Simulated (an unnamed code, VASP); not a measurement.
# Cross-check of H4C9 (armchair C ribbon N=9 H2 edges) between VASP and the unnamed code, part 3 of 3

One calculation is typed for both programs; each brings its own data sets. How far apart do they land? Of the first pair: The structure shown is the start of the unnamed-code relaxation below; VASP solves that cell, so the two are compared at the walk's first step.

VASP 6.6.1 and the unnamed code.

So far. Step 5 (unnamed code: relaxation, PBE): This is the run of step 2 again, met here at its other cell. Step 7 (Side by side): The largest component of a force difference here is 23 meV/Å. A gap on the mesh is an upper bound, since the band edges may lie between its points.

## 8. The unnamed code: relaxation, PBE

Level of this step: the unnamed code beside VASP: Kohn-Sham DFT, plane waves, PBE (unnamed code).

The two programs are compared at the cell with which this relaxation starts, whose forces are those of its first step. The cell compared in this pair holds 745.25 Å³, against 636.85 Å³ for the pair before.

The structure compared here is the start of the unnamed-code relaxation; VASP solves that cell, so the two are compared at the walk's first step.

Contents of input.yaml:

```yaml
crystal:
  lattice:
    - [17.981, 0.0, 0.0]
    - [0.0, 8.76, 0.0]
    - [0.0, 0.0, 4.7313090601]
  atoms:
    - { symbol: C, position: [0.22107549, 0.5, 0.989100459] }
    - { symbol: C, position: [0.36286925, 0.5, 0.9987693] }
    - { symbol: C, position: [0.5, 0.5, 0.001315466] }
    - { symbol: C, position: [0.63713075, 0.5, 0.9987693] }
    - { symbol: C, position: [0.77892451, 0.5, 0.989100459] }
    - { symbol: C, position: [0.22107549, 0.5, 0.344232874] }
    - { symbol: C, position: [0.36286925, 0.5, 0.334564034] }
    - { symbol: C, position: [0.5, 0.5, 0.332017867] }
    - { symbol: C, position: [0.63713075, 0.5, 0.334564034] }
    - { symbol: C, position: [0.77892451, 0.5, 0.344232874] }
    - { symbol: H, position: [0.189060167, 0.599147151, 0.427835151] }
    - { symbol: H, position: [0.189060167, 0.400852849, 0.427835151] }
    - { symbol: H, position: [0.810939833, 0.599147151, 0.427835151] }
    - { symbol: H, position: [0.810939833, 0.400852849, 0.427835151] }
    - { symbol: C, position: [0.295270415, 0.5, 0.505083056] }
    - { symbol: C, position: [0.431258072, 0.5, 0.499914864] }
    - { symbol: C, position: [0.568741928, 0.5, 0.499914864] }
    - { symbol: C, position: [0.704729585, 0.5, 0.505083056] }
    - { symbol: C, position: [0.295270415, 0.5, 0.828250277] }
    - { symbol: C, position: [0.431258072, 0.5, 0.83341847] }
    - { symbol: C, position: [0.568741928, 0.5, 0.83341847] }
    - { symbol: C, position: [0.704729585, 0.5, 0.828250277] }
    - { symbol: H, position: [0.189060167, 0.599147151, 0.905498182] }
    - { symbol: H, position: [0.189060167, 0.400852849, 0.905498182] }
    - { symbol: H, position: [0.810939833, 0.599147151, 0.905498182] }
    - { symbol: H, position: [0.810939833, 0.400852849, 0.905498182] }
kpoints:
  mp_grid: { grid: [1, 1, 13] }
  band_path: { path: ["Γ", Z], npoints: 50 }
scf:
  occupations: { method: fermi_dirac, width: 0.05 }
hamiltonian:
  xc: pbe
relax:
  max_steps: 40
  f_tol: 0.02
output:
  stress: true
```

Launch:

```console
$ dft run input.yaml --threads 8 --pin off --max-ram 16384MiB --backend cpu --events-out ev --progress --plain --runs-dir out
```

Numbers of over 12 decimals in the logs are rounded to 6 here.

Log:

```text
[...]
Crystal: 26 atoms, lattice volume = 745.245 Å³
Basis set: ecut = 420 eV, 14519 PW (Γ), exchange–correlation on 250×120×64 points (8 copies of the dense FFT grid, shifted against one another)
Bands: 66, of which v1, the nominal top of the filled ones, is band 40 counted from 1 (39 counted from 0)
Symmetry: 8 space group operations
[...]
- { symbol: C, position: [0.297894, 0.5, 0.823881] }
    - { symbol: C, position: [0.432265, 0.5, 0.833310] }
    - { symbol: C, position: [0.567735, 0.5, 0.833310] }
    - { symbol: C, position: [0.702106, 0.5, 0.823881] }
    - { symbol: H, position: [0.192178, 0.599396, 0.930336] }
    - { symbol: H, position: [0.192178, 0.400604, 0.930336] }
    - { symbol: H, position: [0.807822, 0.599396, 0.930336] }
    - { symbol: H, position: [0.807822, 0.400604, 0.930336] }
[key lines of the parts left out:]
SCF converged after 5 iterations
Free energy (F): -4640.725043 eV
Fermi energy:    -1.147478 eV
P = ⅓ Tr σ = -5.3179 GPa (-53.179 kbar)
```

Run time: 60 s. Hardware: 8 threads of Intel Xeon at 2.50GHz (Skylake/Cascade Lake), shared host; peak memory 2.8 GiB.

## 9. VASP: single point, PBE, start cell, pair 3

The same cell, functional, mesh and smearing now go to VASP, with its own data sets.

Contents of INCAR:

```
SYSTEM = H4C9
PREC = Accurate
ENCUT = 520
EDIFF = 1E-06
NELM = 120
ISMEAR = -1
SIGMA = 0.05
LREAL = .FALSE.
ALGO = Normal
GGA = PE
NBANDS = 60
LORBIT = 11
LWAVE = .FALSE.
LCHARG = .FALSE.
ISIF = 2
LASPH = .TRUE.
GGA_COMPAT = .FALSE.
EFERMI = MIDGAP
KPAR = 4
```

Contents of POSCAR:

```
H4C9
1.0
   17.9810000000      0.0000000000      0.0000000000
    0.0000000000      8.7600000000      0.0000000000
    0.0000000000      0.0000000000      4.7313090601
C H
18 8
Direct
    0.2210754686      0.5000000000      0.9891004668
    0.3628692509      0.5000000000      0.9987692497
    0.5000000000      0.5000000000      0.0013154859
    0.6371307491      0.5000000000      0.9987692497
    0.7789245314      0.5000000000      0.9891004668
    0.2210754686      0.5000000000      0.3442328496
    0.3628692509      0.5000000000      0.3345640667
    0.5000000000      0.5000000000      0.3320178306
    0.6371307491      0.5000000000      0.3345640667
    0.7789245314      0.5000000000      0.3442328496
    0.2952703965      0.5000000000      0.5050830478
    0.4312580502      0.5000000000      0.4999149221
    0.5687419498      0.5000000000      0.4999149221
    0.7047296035      0.5000000000      0.5050830478
    0.2952703965      0.5000000000      0.8282502686
    0.4312580502      0.5000000000      0.8334183943
    0.5687419498      0.5000000000      0.8334183943
    0.7047296035      0.5000000000      0.8282502686
    0.1890601746      0.5991471461      0.4278350821
    0.1890601746      0.4008528539      0.4278350821
    0.8109398254      0.5991471461      0.4278350821
    0.8109398254      0.4008528539      0.4278350821
    0.1890601746      0.5991471461      0.9054982343
    0.1890601746      0.4008528539      0.9054982343
    0.8109398254      0.5991471461      0.9054982343
    0.8109398254      0.4008528539      0.9054982343
```

Contents of KPOINTS:

```
Automatic mesh
0
Gamma
1 1 13
0 0 0
```

Potentials, in the order of the species: C and H (PBE family, release 64).

Launch:

```console
$ mpirun -np 4 vasp_std
```

Log:

```text
[... set-up lines as in an earlier step ...]
 entering main loop
       N       E                     dE             d eps       ncg     rms          rms(c)
DAV:   1     0.585979966682E+03    0.58598E+03   -0.29669E+04   840   0.102E+03
DAV:   2    -0.930030140000E+02   -0.67898E+03   -0.63967E+03  1256   0.236E+02
DAV:   3    -0.197417171220E+03   -0.10441E+03   -0.10376E+03  1040   0.966E+01
DAV:   4    -0.201057831309E+03   -0.36407E+01   -0.36244E+01  1120   0.224E+01
[...]
DAV:  21    -0.189553395367E+03   -0.37186E-05   -0.35942E-07   712   0.230E-03    0.223E-04
DAV:  22    -0.189553397688E+03   -0.23217E-05   -0.21672E-07   628   0.178E-03    0.560E-04
DAV:  23    -0.189553397964E+03   -0.27595E-06   -0.47005E-08   660   0.825E-04
   1 F= -.18955340E+03 E0= -.18955246E+03  d E =-.187548E-02
```

Parts of OUTCAR (step 9):

```text
  Total       -9.7334966     -0.9916635    -82.7309201      0.0000000      0.0000000      0.0000000
  in kB      -20.9257097     -2.1319432   -177.8603618      0.0000000      0.0000000      0.0000000
  external PRESSURE =     -66.9726716 kB  Pullay stress =       0.0000000 kB

 POSITION                                       TOTAL-FORCE (eV/Angst)
 -----------------------------------------------------------------------------------
      3.97516      4.38000      4.67974         0.061042      0.000000      0.578167
      6.52475      4.38000      4.72549        -0.430464      0.000000     -0.480511
      8.99050      4.38000      0.00622        -0.000000      0.000000     -0.250939
     11.45625      4.38000      4.72549         0.430464      0.000000     -0.480511
     14.00584      4.38000      4.67974        -0.061042      0.000000      0.578167
      3.97516      4.38000      1.62867         0.061042      0.000000     -0.578167
      6.52475      4.38000      1.58293        -0.430464      0.000000      0.480511
      8.99050      4.38000      1.57088        -0.000000      0.000000      0.250939
     11.45625      4.38000      1.58293         0.430464      0.000000      0.480511
     14.00584      4.38000      1.62867        -0.061042      0.000000     -0.578167
      5.30926      4.38000      2.38970         0.590215      0.000000      0.837446
      7.75445      4.38000      2.36525         0.184734      0.000000     -0.077511
     10.22655      4.38000      2.36525        -0.184734      0.000000     -0.077511
     12.67174      4.38000      2.38970        -0.590215      0.000000      0.837446
[...]
-----------------------------------------------------------------------------------
    total drift:                               -0.000000      0.000000     -0.000000

  FREE ENERGIE OF THE ION-ELECTRON SYSTEM (eV)
  ---------------------------------------------------
  free  energy   TOTEN  =      -189.5533979643 eV

  energy  without entropy=     -189.5515224821  energy(sigma->0) =     -189.55246022

[... 3 further parts left out ...]
[key lines of the parts left out:]
E-fermi :  -1.6556
```

## 10. Differences

Forces on 8 of the 26 atoms, those with the largest forces and the largest differences (eV/Å; atoms numbered as in POSCAR):

| atom | unnamed code x, y, z | VASP x, y, z |
| --- | --- | --- |
| C2 | -0.427, 0.000, -0.512 | -0.430, 0.000, -0.481 |
| C4 | 0.427, 0.000, -0.512 | 0.430, 0.000, -0.481 |
| C7 | -0.427, 0.000, 0.512 | -0.430, 0.000, 0.481 |
| C9 | 0.427, 0.000, 0.512 | 0.430, 0.000, 0.481 |
| C11 | 0.598, 0.000, 0.829 | 0.590, 0.000, 0.837 |
| C14 | -0.598, 0.000, 0.829 | -0.590, 0.000, 0.837 |
| C15 | 0.598, 0.000, -0.829 | 0.590, 0.000, -0.837 |
| C18 | -0.598, 0.000, -0.829 | -0.590, 0.000, -0.837 |

The forces differ by 14 meV/Å r.m.s., which is 3.9 % of the r.m.s. force of 0.360 eV/Å (both taken over all components).

## 11. What came out

- r.m.s. force difference (single point, PBE, start cell, pair 1): 1.2 % of the r.m.s. force
- difference in gap on the k mesh (single point, PBE, relaxed atoms in a fixed cell, pair 2): 0.0031 eV
- r.m.s. force difference (single point, PBE, relaxed atoms in a fixed cell, pair 2): 9.5 meV/Å
- r.m.s. force difference (single point, PBE, start cell, pair 3): 3.9 % of the r.m.s. force

In words: The r.m.s. force difference is 3.9 % of the r.m.s. force (single point, PBE, start cell, pair 3), beyond the 3 % picked in this series as the mark of a large difference. What causes the difference of the single point, PBE, start cell, pair 3 pair stays open here. 5 further pairs of this series are not shown here. How closely two codes agree says nothing of how well the functional describes the real material.

[Lines on the potential files, build, host, timing and source positions are cut from VASP's logs without a mark.]

[Logs are printed without paths, hosts, clocks, repeated set-up lines and the standing remarks that a program may print on its own settings, such as how far it seeks lower states.]

[Hosts, paths, dates, database ids (printed as entryN), source tags and the programs' standing remarks are cut or masked in the printed files.]

[VASP runs that did not converge can be left out without a line of their own.]
